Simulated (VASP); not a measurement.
These are LDA (Ceperley-Alder, Perdew-Zunger), VASP's LDA PAW potentials (set 64) (plane waves; VASP 6.6.1) values and carry that method's errors.

A VASP calculation is set up with these files.

KPOINTS:
```
Automatic mesh
0
Gamma
2 2 2
0 0 0
```

### INCAR
```
# general
SYSTEM  = ZrSi2
PREC    = Accurate
ENCUT   = 300
LREAL   = .FALSE.   # projection in real space or not
LASPH   = .TRUE.

# electronic loop
EDIFF   = 1E-6   # SCF stop (eV)
NELM    = 100   # most electronic steps
ALGO    = Normal   # blocked Davidson
LMAXMIX = 4   # l cut-off of mixed one-centre charges

# smearing
ISMEAR  = 1
SIGMA   = 0.136   # width (eV)

# ions
ISIF    = 2   # forces and stress, cell fixed

# output
LWAVE   = .FALSE.
LCHARG  = .FALSE.
```

POSCAR:
```
ZrSi2
1
    1.8288480000    -7.3835210000     0.0000000000
    1.8288480000     7.3835210000     0.0000000000
    0.0000000000     0.0000000000     3.6475370000
Zr Si
2 4
Direct
  0.8940900000   0.1059100000   0.7500000000
  0.1059100000   0.8940900000   0.2500000000
  0.4485400000   0.5514600000   0.2500000000
  0.5514600000   0.4485400000   0.7500000000
  0.2502500000   0.7497500000   0.7500000000
  0.7497500000   0.2502500000   0.2500000000
```

POTCAR, in this order: Zr_sv Si (LDA.64 set). Program: vasp_std.

The run wrote:

OSZICAR:
```
       N       E                     dE             d eps       ncg     rms          rms(c)
DAV:   1     0.169137646520E+03    0.16914E+03   -0.14980E+04   312   0.103E+03
DAV:   2    -0.298498234093E+02   -0.19899E+03   -0.19701E+03   336   0.283E+02
DAV:   3    -0.464108752343E+02   -0.16561E+02   -0.16473E+02   520   0.576E+01
DAV:   4    -0.469934373401E+02   -0.58256E+00   -0.58211E+00   384   0.115E+01
DAV:   5    -0.470189051607E+02   -0.25468E-01   -0.25467E-01   464   0.190E+00    0.249E+01
DAV:   6    -0.455131553446E+02    0.15057E+01   -0.66593E+00   360   0.126E+01    0.104E+01
DAV:   7    -0.454413162355E+02    0.71839E-01   -0.54939E-01   448   0.344E+00    0.329E+00
DAV:   8    -0.454258043961E+02    0.15512E-01   -0.12039E-01   376   0.151E+00    0.630E-01
DAV:   9    -0.454228435048E+02    0.29609E-02   -0.16182E-02   368   0.644E-01    0.224E-01
DAV:  10    -0.454227694158E+02    0.74089E-04   -0.15869E-03   456   0.213E-01    0.113E-01
DAV:  11    -0.454227253374E+02    0.44078E-04   -0.31879E-04   408   0.114E-01    0.346E-02
DAV:  12    -0.454227230050E+02    0.23325E-05   -0.20645E-05   376   0.271E-02    0.121E-02
DAV:  13    -0.454227230030E+02    0.19272E-08   -0.16177E-06   280   0.781E-03
   1 F= -.45422723E+02 E0= -.45415406E+02  d E =-.219519E-01
```

OUTCAR:
```
------------------------ aborting loop because EDIFF is reached ----------------------------------------
  FORCE on cell =-STRESS in cart. coord.  units (eV):
  Direction    XX          YY          ZZ          XY          YZ          ZX
  --------------------------------------------------------------------------------------
  Total       -1.4623349     -5.6509908      4.0669466      0.0000000     -0.0000000      0.0000000
  in kB      -23.7840926    -91.9103360     66.1467067      0.0000000     -0.0000000      0.0000000
  external PRESSURE =     -16.5159073 kB  Pullay stress =       0.0000000 kB
  volume of cell :       98.51
      direct lattice vectors                 reciprocal lattice vectors
     1.828848000 -7.383521000  0.000000000     0.273396149 -0.067718369  0.000000000
     1.828848000  7.383521000  0.000000000     0.273396149  0.067718369  0.000000000
     0.000000000  0.000000000  3.647537000     0.000000000  0.000000000  0.274157603
 POSITION                                       TOTAL-FORCE (eV/Angst)
 -----------------------------------------------------------------------------------
      1.82885     -5.81954      2.73565         0.000000     -0.001400      0.000000
      1.82885      5.81954      0.91188         0.000000      0.001400     -0.000000
      1.82885      0.75991      0.91188         0.000000     -0.137913     -0.000000
      1.82885     -0.75991      2.73565         0.000000      0.137913     -0.000000
      1.82885      3.68807      2.73565         0.000000      0.181698      0.000000
      1.82885     -3.68807      0.91188         0.000000     -0.181698     -0.000000
 -----------------------------------------------------------------------------------
    total drift:                                0.000000     -0.000000      0.000000
  FREE ENERGIE OF THE ION-ELECTRON SYSTEM (eV)
  ---------------------------------------------------
  free  energy   TOTEN  =       -45.4227230030 eV

  energy  without entropy=      -45.4007711368  energy(sigma->0) =      -45.41540571
```
(Selected blocks of OUTCAR.)

At this cut-off the stress carries a Pulay error, which pulls relaxed volumes low.

The structure comes from a computed database's ZrSi2 entry (orthorhombic, space group Cmcm). The cell was not relaxed at this level. The k-mesh is coarse (spacing up to 0.88 per Å, 2π included), so the numbers may not be converged in it. The run is one of a series of settings (KPOINTS 2×2×2 Γ-centred mesh against the base run), some of them coarse on purpose.
